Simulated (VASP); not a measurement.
Given:

```xyz
1
Lattice="0.0000 1.9117 1.9117 1.9117 0.0000 1.9117 1.9117 1.9117 0.0000" Properties=species:S:1:pos:R:3 pbc="T T T"
Cu     1.9117     1.9117     0.0000
```

These are vdW-DF2, VASP's PBE PAW potentials (set 64) (plane waves; VASP 6.6.1) values and carry that method's errors. Settings: 520 eV cut-off, 17×17×17 Γ-centred mesh, first-order Methfessel-Paxton smearing of 0.10 eV, potentials Cu.

Task: The job: Cu (fcc), 1 atom, vdW-DF2, static run, 520 eV, 17×17×17 Γ-centred mesh. Roughly how much core time does it take on a busy server core?

Result: About 20 core-seconds (one run on a shared machine, a rough figure). It had 165 irreducible k-points, 9 bands, up to 388 plane waves and 14 electronic steps.

The compound is Cu in the fcc structure. This cell is one point of a volume scan, at 1.06 of the reference volume.
